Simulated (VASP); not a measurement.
# Ir4SeS4 (a cell with a defect) in VASP: a series of runs

Runs on Ir4SeS4 (a cell with a defect). Level: PBE. Tasks: single point.

All numbers are computed with VASP 6.6.1; they aren't measurements. Logs are shortened: lines on timing, memory, paths and dates and some standing lists are left out, and cuts for length are marked.

**1. The structure**

The cell holds a defect, 9 atoms: a = 6.474 Å, b = 3.741 Å, c = 6.929 Å, α = 105.70°, β = 62.13°, γ = 90.04°.

The cell was built by a generator and needn't be a form met in nature.

**2. Single point, PBE**

Input file INCAR:

```
PREC = Accurate
ENCUT = 520
EDIFF = 1E-7
ISMEAR = -1
SIGMA = 0.05
LREAL = F
LASPH = T
NELM = 100
ALGO = Fast
ISIF = 2
LWAVE = F
LCHARG = F
GGA = PE
NBANDS = 43
```

Input file KPOINTS:

```
Automatic mesh
0
Gamma
  3 4 3
```

Input file POSCAR:

```
Ir4SeS4
1.0
    5.6077900000      3.2351250000      0.0001650000
   -1.8715150000      3.2390240000     -0.0006480000
    3.7402860000     -0.0027510000      5.8328030000
Ir S Se
4 4 1
Direct
    0.0077243185      0.0117613005      0.0026428712
    0.5229644461      0.4546073082      0.9514124335
    0.2425706109      0.7723931118      0.5183839548
    0.7727284234      0.2200394714      0.4831586264
    0.0496406290      0.6362742711      0.2167482967
    0.5198987716      0.1137957420      0.2448757409
    0.4181789196      0.8972721637      0.7852235765
    0.9670331388      0.3803566710      0.7740708731
    0.8011024467      0.7034587646      0.7027896638
```

Potentials or basis: VASP PAW PBE potentials, release 64 (Ir, S, Se).

Launch:

```bash
cat potpaw_PBE.64/Ir/POTCAR potpaw_PBE.64/S/POTCAR potpaw_PBE.64/Se/POTCAR > POTCAR
mpirun -np 1 vasp_std > vasp.out
```

OUTCAR:

```text
PREC = Accurate
   ENCUT = 520
   EDIFF = 1E-7
   ISMEAR = -1
   LREAL = F
   LASPH = T
   NELM = 100
   ISIF = 2
   GGA = PE

 ion  position               nearest neighbor table
   1  0.008  0.012  0.003-   7 2.33   5 2.40   8 2.46   5 2.50   8 2.55   6 2.76   4 2.81   3 2.82
                             9 2.96
   2  0.523  0.455  0.951-   9 2.25   7 2.36   7 2.51   8 2.52   6 2.67   5 2.70   6 2.73   4 2.73
                             9 2.93   3 3.31
   3  0.243  0.772  0.518-   8 2.52   7 2.54   6 2.56   9 2.58   8 2.63   6 2.68   1 2.82   5 2.84
                             2 3.31
   4  0.773  0.220  0.483-   9 2.10   5 2.47   2 2.73   5 2.74   8 2.78   6 2.78   1 2.81   9 2.82
                             7 2.82   7 2.95
   5  0.050  0.636  0.217-   1 2.40   4 2.47   1 2.50   2 2.70   4 2.74   3 2.84
   6  0.520  0.114  0.245-   3 2.56   2 2.67   3 2.68   2 2.73   1 2.76   4 2.78
   7  0.418  0.897  0.785-   1 2.33   9 2.34   2 2.36   2 2.51   3 2.54   4 2.82   4 2.95
   8  0.967  0.380  0.774-   9 1.92   1 2.46   3 2.52   2 2.52   1 2.55   3 2.63   9 2.76   4 2.78

   9  0.801  0.703  0.703-   8 1.92   4 2.10   2 2.25   7 2.34   3 2.58   8 2.76   4 2.82   2 2.93
                             1 2.96

  LATTYP: Found a triclinic cell.
 ALAT       =     6.9290214148
 B/A-ratio  =     1.6834690616
 C/A-ratio  =     0.9343384997
 COS(alpha) =     0.0000508995
 COS(beta)  =     0.4673950643
 COS(gamma) =     0.8418518575

  Lattice vectors:

 A1 = (  -3.7402860000,   0.0027510000,  -5.8328030000)
 A2 = (  -0.0012670000,   0.0016030000, -11.6647930000)
 A3 = (  -5.6077900000,  -3.2351250000,  -0.0001650000)

Analysis of symmetry for initial positions (statically):
=====================================================================
 Subroutine PRICEL returns:
 Original cell was already a primitive cell.

 Routine SETGRP: Setting up the symmetry group for a
 triclinic supercell.

 Subroutine GETGRP returns: Found  1 space group operations
 (whereof  1 operations were pure point group operations)
 out of a pool of  2 trial point group operations.

The static configuration has the point symmetry C_1 .

Analysis of symmetry for dynamics (positions and initial velocities):
=====================================================================
 Subroutine PRICEL returns:
 Original cell was already a primitive cell.

 Routine SETGRP: Setting up the symmetry group for a
 triclinic supercell.

 Subroutine GETGRP returns: Found  1 space group operations
 (whereof  1 operations were pure point group operations)
 out of a pool of  2 trial point group operations.
[... 118 lines left out ...]
   TEBEG  =    0.0;   TEEND  =   0.0 temperature during run
   PSTRESS=    0.0 pullay stress
   NELECT =      66.0000    total number of electrons
   NUPDOWN=      -1.0000    fix difference up-down
   EMIN   =  10.00;   EMAX   =-10.00  energy-range for DOS
   EFERMI =   0.00;   METHOD = LEGACY
   ISMEAR =    -1;   SIGMA  =   0.05  broadening in eV -4-tet -1-fermi 0-gaus
   EFERMI_NEDOS =   21; number of points for ismear=-14 and -15
   IALGO  =     68    algorithm
   IMIX   =      4    mixing-type and parameters
     AMIX     =   0.40;   BMIX     =  1.00
     AMIX_MAG =   1.60;   BMIX_MAG =  1.00
  volume/ion in A,a.u.               =      15.69       105.91
  Fermi-wavevector in a.u.,A,eV,Ry     =   1.270356  2.400626 21.957158  1.613806
  Thomas-Fermi vector in A             =   2.403348
   LORBIT       =      0    0 simple, 1 ext, 2 COOP (PROOUT), +10 PAW based schemes
   GGA     = PE    functional components
   LHFCALC =     F    Hartree Fock is set to
   AEXX    =    0.0000 exact exchange contribution
   IVDW    =     0    specifies the selected vdW correction
   LEPSILON=     F    determine dielectric tensor
   LRPA    =     F    only Hartree local field effects (RPA)
 non-spin polarized calculation
 RMM-DIIS sequential band-by-band and
  energy-cutoff  :      520.00
  volume of cell :      141.25
 maximum number of plane-waves:      3820
   NGX = 25   NGY = 13   NGZ = 25

 number of electron      65.9999998 magnetization

 Free energy of the ion-electron system (eV)
  ---------------------------------------------------
  ext. energy  EPLUGINS =         0.00000000
  ---------------------------------------------------
  free energy    TOTEN  =       -45.70280806 eV

  energy without entropy =      -45.65705373  energy(sigma->0) =      -45.67993090

 E-fermi :   8.7459     XC(G=0): -11.9484

 val. band max:        8.7420333433   @ k =  -0.3333   0.2500   0.0000
 cond. band min:       8.7854106191   @ k =  -0.0000   0.2500   0.3333
 fundamental gap:      0.0433772757
 Fermi energy:         8.7458917483

 k-point     1 :       0.0000    0.0000    0.0000
  band No.  band energies     occupation
      1     -10.9714      2.00000
      2      -7.0066      2.00000
      3      -5.7196      2.00000
      4      -4.9718      2.00000
      5      -4.4851      2.00000
      6      -0.8620      2.00000
[... 863 lines left out ...]
     42      12.8472      0.00000
     43      14.1320      0.00000

------------------------ aborting loop because EDIFF is reached ----------------------------------------

  FORCE on cell =-STRESS in cart. coord.  units (eV):
  Direction    XX          YY          ZZ          XY          YZ          ZX
  --------------------------------------------------------------------------------------
  -------------------------------------------------------------------------------------
  Total       29.4496946     22.5462747      9.3344705      0.5238293      0.2046450      3.7604546
  in kB      334.0409999    255.7371220    105.8787166      5.9416731      2.3212402     42.6539568
  external PRESSURE =     231.8856128 kB  Pullay stress =       0.0000000 kB

 VOLUME and BASIS-vectors are now :
 -----------------------------------------------------------------------------
  energy-cutoff  :      520.00
  volume of cell :      141.25
      direct lattice vectors                 reciprocal lattice vectors
     5.607790000  3.235125000  0.000165000     0.133751860  0.077264960 -0.085731964
    -1.871515000  3.239024000 -0.000648000    -0.133590871  0.231563046  0.085774386
     3.740286000 -0.002751000  5.832803000    -0.000018625  0.000023540  0.171456113

 POSITION                                       TOTAL-FORCE (eV/Angst)
 -----------------------------------------------------------------------------------
      0.03119      0.06308      0.01541         0.582995      0.036176      1.411866
      5.64043      3.16172      5.54919        -1.108453     -2.757955      3.503650
      1.85364      3.28512      3.02317         0.640075      1.149990     -0.789348
      5.72864      3.21126      2.81815        -1.363534     -5.634185     -5.174369
     -0.10172      2.22091      1.26385         0.262122      0.165732     -0.419130
      3.61842      2.04985      1.42832        -0.165759      0.040774      0.227035
      3.60276      4.25699      4.57954        -3.763308     -0.996627      0.319170
      7.60632      4.35833      4.51492        10.133679     -0.391585      2.283944
      5.80452      4.86825      4.09891        -5.217817      8.387679     -1.362819
 -----------------------------------------------------------------------------------
    total drift:                               -0.000214     -0.000258     -0.000014

  FREE ENERGIE OF THE ION-ELECTRON SYSTEM (eV)
  ---------------------------------------------------
  free  energy   TOTEN  =       -45.7028080614 eV

  energy  without entropy=      -45.6570537294  energy(sigma->0) =      -45.67993090
```

OSZICAR:

```text
N       E                     dE             d eps       ncg     rms          rms(c)
DAV:   1     0.659555630554E+03    0.65956E+03   -0.28665E+04  1634   0.144E+03
DAV:   2     0.201388460150E+02   -0.63942E+03   -0.60677E+03  1640   0.411E+02
DAV:   3    -0.435329206502E+02   -0.63672E+02   -0.59190E+02  2180   0.124E+02
[... 11 lines left out ...]
RMM:  15    -0.457028055653E+02   -0.42586E-04   -0.69214E-04  2296   0.993E-02    0.422E-02
RMM:  16    -0.457028071026E+02   -0.15373E-05   -0.91528E-05  2038   0.415E-02    0.154E-02
RMM:  17    -0.457028075035E+02   -0.40086E-06   -0.25733E-05  2264   0.214E-02    0.785E-03
RMM:  18    -0.457028080296E+02   -0.52615E-06   -0.61397E-06  2305   0.842E-03    0.417E-03
RMM:  19    -0.457028080614E+02   -0.31793E-07   -0.77363E-07  1795   0.338E-03
   1 F= -.45702808E+02 E0= -.45679931E+02  d E =-.457543E-01
```

stdout:

```text
POSCAR found type information on POSCAR IrS Se
 POSCAR found :  3 types and       9 ions
 scaLAPACK will be used
 LDA part: xc-table for (Slater+PW92), standard interpolation
 POSCAR, INCAR and KPOINTS ok, starting setup
 FFT: planning ... GRIDC
 FFT: planning ... GRID_SOFT
 FFT: planning ... GRID
 WAVECAR not read
 entering main loop
```

Wall time 81 s (1 thread of Intel Xeon 6975P-C (Granite Rapids), shared host); peak memory 0.31 GiB.

Results:

```
Free energy            : -45.7028 eV
Pressure               : 23.2 GPa
Largest force          : 10.395 eV/Å
Band gap on the k mesh : none (metal or under the smearing width)
```

Forces on the atoms (eV/Å):
```
Ir   0.583  0.036  1.412
Ir  -1.108 -2.758  3.504
Ir   0.640  1.150 -0.789
Ir  -1.364 -5.634 -5.174
S    0.262  0.166 -0.419
S   -0.166  0.041  0.227
S   -3.763 -0.997  0.319
S   10.134 -0.392  2.284
Se  -5.218  8.388 -1.363
```

Caveat: the k mesh is coarse (spacing up to 0.44 Å⁻¹), so the values aren't converged; so large a pressure means that the cell lies far from this level's equilibrium, or that cutoff or potentials fall short. The run has no spin-orbit coupling, so splittings on Ir are missing.

**3. Single point, PBE**

Input file INCAR:

```
SYSTEM = Ir4SeS4
ALGO = Fast
EDIFF = 1E-7
ENCUT = 520
GGA = PE
ISIF = 2
ISMEAR = -1
LASPH = .True.
LCHARG = .False.
LREAL = .False.
LWAVE = .False.
NBANDS = 43
NELM = 100
PREC = Accurate
SIGMA = 0.05
```

Input file KPOINTS:

```
k-points
0
Gamma
  3 4 3
  0 0 0
```

Input file POSCAR:

```
Ir4SeS4
1.0
    5.6077900000      3.2351250000      0.0001650000
   -1.8715150000      3.2390240000     -0.0006480000
    3.7402860000     -0.0027510000      5.8328030000
Ir S Se
4 4 1
Direct
    0.0099497015      0.0112599005      0.0024049595
    0.5195113634      0.4531443567      0.9544333862
    0.2435190245      0.7714899525      0.5172504103
    0.7713286027      0.2170356446      0.4809551034
    0.0541260700      0.6345269564      0.2143376422
    0.5161081272      0.1195005886      0.2513920457
    0.3974694276      0.9001128310      0.7823860485
    0.9967698635      0.3310929532      0.7870324236
    0.8012427744      0.7349895102      0.6983620171
```

Potentials or basis: VASP PAW PBE potentials, release 64 (Ir, S, Se).

Launch:

```bash
cat potpaw_PBE.64/Ir/POTCAR potpaw_PBE.64/S/POTCAR potpaw_PBE.64/Se/POTCAR > POTCAR
mpirun -np 1 vasp_std > vasp.out
```

OUTCAR:

```text
SYSTEM = Ir4SeS4
   EDIFF = 1E-7
   ENCUT = 520
   GGA = PE
   ISIF = 2
   ISMEAR = -1
   LASPH = .True.
   LREAL = .False.
   NELM = 100
   PREC = Accurate

 ion  position               nearest neighbor table
   1  0.010  0.011  0.002-   8 2.18   7 2.21   5 2.40   5 2.49   8 2.60   4 2.79   6 2.80   3 2.83
                             9 2.97
   2  0.520  0.453  0.954-   9 2.36   7 2.42   7 2.61   5 2.66   6 2.67   8 2.73   6 2.76   4 2.76
                             9 2.85   3 3.29
   3  0.244  0.771  0.517-   8 2.35   7 2.42   6 2.54   9 2.55   6 2.64   8 2.76   5 2.83   1 2.83
                             2 3.29
   4  0.771  0.217  0.481-   9 2.18   5 2.49   9 2.70   6 2.75   5 2.76   2 2.76   1 2.79   7 2.87
                             7 3.02   8 3.04
   5  0.054  0.635  0.214-   1 2.40   4 2.49   1 2.49   2 2.66   4 2.76   3 2.83
   6  0.516  0.120  0.251-   3 2.54   3 2.64   2 2.67   4 2.75   2 2.76   1 2.80
   7  0.397  0.900  0.782-   1 2.21   3 2.42   2 2.42   9 2.44   2 2.61   4 2.87   4 3.02
   8  0.997  0.331  0.787-   1 2.18   9 2.34   3 2.35   1 2.60   9 2.63   2 2.73   3 2.76   4 3.04

   9  0.801  0.735  0.698-   4 2.18   8 2.34   2 2.36   7 2.44   3 2.55   8 2.63   4 2.70   2 2.85
                             1 2.97

  LATTYP: Found a triclinic cell.
 ALAT       =     6.9290214148
 B/A-ratio  =     1.6834690616
 C/A-ratio  =     0.9343384997
 COS(alpha) =     0.0000508995
 COS(beta)  =     0.4673950643
 COS(gamma) =     0.8418518575

  Lattice vectors:

 A1 = (  -3.7402860000,   0.0027510000,  -5.8328030000)
 A2 = (  -0.0012670000,   0.0016030000, -11.6647930000)
 A3 = (  -5.6077900000,  -3.2351250000,  -0.0001650000)

Analysis of symmetry for initial positions (statically):
=====================================================================
 Subroutine PRICEL returns:
 Original cell was already a primitive cell.

 Routine SETGRP: Setting up the symmetry group for a
 triclinic supercell.

 Subroutine GETGRP returns: Found  1 space group operations
 (whereof  1 operations were pure point group operations)
 out of a pool of  2 trial point group operations.

The static configuration has the point symmetry C_1 .
[... 149 lines left out ...]
   IVDW    =     0    specifies the selected vdW correction
   LEPSILON=     F    determine dielectric tensor
   LRPA    =     F    only Hartree local field effects (RPA)
 non-spin polarized calculation
 RMM-DIIS sequential band-by-band and
  energy-cutoff  :      520.00
  volume of cell :      141.25
 maximum number of plane-waves:      3820
   NGX = 25   NGY = 13   NGZ = 25

 number of electron      66.0000000 magnetization

 Free energy of the ion-electron system (eV)
  ---------------------------------------------------
  ext. energy  EPLUGINS =         0.00000000
  ---------------------------------------------------
  free energy    TOTEN  =       -48.50604584 eV

  energy without entropy =      -48.46613899  energy(sigma->0) =      -48.48609241

 E-fermi :   8.7013     XC(G=0): -11.9776

 val. band max:        8.6942848518   @ k =  -0.3333   0.2500   0.0000
 cond. band min:       8.7127101078   @ k =   0.3333  -0.2500   0.3333
 fundamental gap:      0.0184252560
 Fermi energy:         8.7013256924

 k-point     1 :       0.0000    0.0000    0.0000
  band No.  band energies     occupation
      1      -9.2167      2.00000
      2      -6.4355      2.00000
      3      -5.7846      2.00000
      4      -5.2717      2.00000
      5      -4.8532      2.00000
      6      -0.4849      2.00000
[... 863 lines left out ...]
     42      12.6343      0.00000
     43      13.5099      0.00000

------------------------ aborting loop because EDIFF is reached ----------------------------------------

  FORCE on cell =-STRESS in cart. coord.  units (eV):
  Direction    XX          YY          ZZ          XY          YZ          ZX
  --------------------------------------------------------------------------------------
  -------------------------------------------------------------------------------------
  Total       20.5102386     17.5435263      7.4603038      1.9678534     -1.2429370      2.5710394
  in kB      232.6428406    198.9921163     84.6204815     22.3209005    -14.0983441     29.1626989
  external PRESSURE =     172.0851461 kB  Pullay stress =       0.0000000 kB

 VOLUME and BASIS-vectors are now :
 -----------------------------------------------------------------------------
  energy-cutoff  :      520.00
  volume of cell :      141.25
      direct lattice vectors                 reciprocal lattice vectors
     5.607790000  3.235125000  0.000165000     0.133751860  0.077264960 -0.085731964
    -1.871515000  3.239024000 -0.000648000    -0.133590871  0.231563046  0.085774386
     3.740286000 -0.002751000  5.832803000    -0.000018625  0.000023540  0.171456113

 POSITION                                       TOTAL-FORCE (eV/Angst)
 -----------------------------------------------------------------------------------
      0.04372      0.06865      0.01402         0.815297     -0.972168      3.218552
      5.63510      3.14580      5.56681        -0.765106     -1.196731      1.374475
      1.85641      3.28527      3.01656         0.575439      0.943037     -1.102344
      5.71817      3.19701      2.80530        -0.623276     -3.533194     -2.786549
     -0.08232      2.22976      1.24979         0.653373      0.217693     -0.222527
      3.61086      2.05605      1.46633        -0.186212      0.047467      0.185353
      3.47070      4.19920      4.56299        -1.076137     -0.030191     -0.179096
      7.91376      4.29493      4.59056         0.869268      1.475047     -0.139860
      5.72973      4.97085      4.07306        -0.262646      3.049038     -0.348005
 -----------------------------------------------------------------------------------
    total drift:                               -0.000062     -0.000536     -0.000004

  FREE ENERGIE OF THE ION-ELECTRON SYSTEM (eV)
  ---------------------------------------------------
  free  energy   TOTEN  =       -48.5060458351 eV

  energy  without entropy=      -48.4661389886  energy(sigma->0) =      -48.48609241
```

OSZICAR:

```text
N       E                     dE             d eps       ncg     rms          rms(c)
DAV:   1     0.652700642660E+03    0.65270E+03   -0.28633E+04  1634   0.144E+03
DAV:   2     0.170889502497E+02   -0.63561E+03   -0.60340E+03  1640   0.410E+02
DAV:   3    -0.464364574184E+02   -0.63525E+02   -0.58809E+02  2172   0.124E+02
[... 11 lines left out ...]
RMM:  15    -0.485060425513E+02   -0.10474E-04   -0.51823E-04  2170   0.925E-02    0.441E-02
RMM:  16    -0.485060461908E+02   -0.36395E-05   -0.98478E-05  2069   0.413E-02    0.230E-02
RMM:  17    -0.485060451954E+02    0.99537E-06   -0.25771E-05  1977   0.259E-02    0.748E-03
RMM:  18    -0.485060461110E+02   -0.91557E-06   -0.98855E-06  2482   0.124E-02    0.426E-03
RMM:  19    -0.485060458643E+02    0.24671E-06   -0.13793E-06  1962   0.497E-03    0.406E-03
RMM:  20    -0.485060458351E+02    0.29242E-07   -0.31245E-07  1377   0.324E-03
   1 F= -.48506046E+02 E0= -.48486092E+02  d E =-.399068E-01
```

Wall time 80 s (1 thread of Intel Xeon 6975P-C (Granite Rapids), shared host); peak memory 0.31 GiB.

What came out:

- Free energy: -48.5060 eV
- Pressure: 17.2 GPa
- Largest force: 4.543 eV/Å
- Band gap on the k mesh: none (metal or under the smearing width)

Forces in eV/Å, atoms in the order of the input:
```
Ir   0.815 -0.972  3.219
Ir  -0.765 -1.197  1.374
Ir   0.575  0.943 -1.102
Ir  -0.623 -3.533 -2.787
S    0.653  0.218 -0.223
S   -0.186  0.047  0.185
S   -1.076 -0.030 -0.179
S    0.869  1.475 -0.140
Se  -0.263  3.049 -0.348
```

Stress tensor (GPa, compression positive):
```
23.26  2.23  2.92
 2.23 19.90 -1.41
 2.92 -1.41  8.46
```

Caveat: the k mesh is coarse (spacing up to 0.44 Å⁻¹), so the values aren't converged; so large a pressure means that the cell lies far from this level's equilibrium, or that cutoff or potentials fall short.
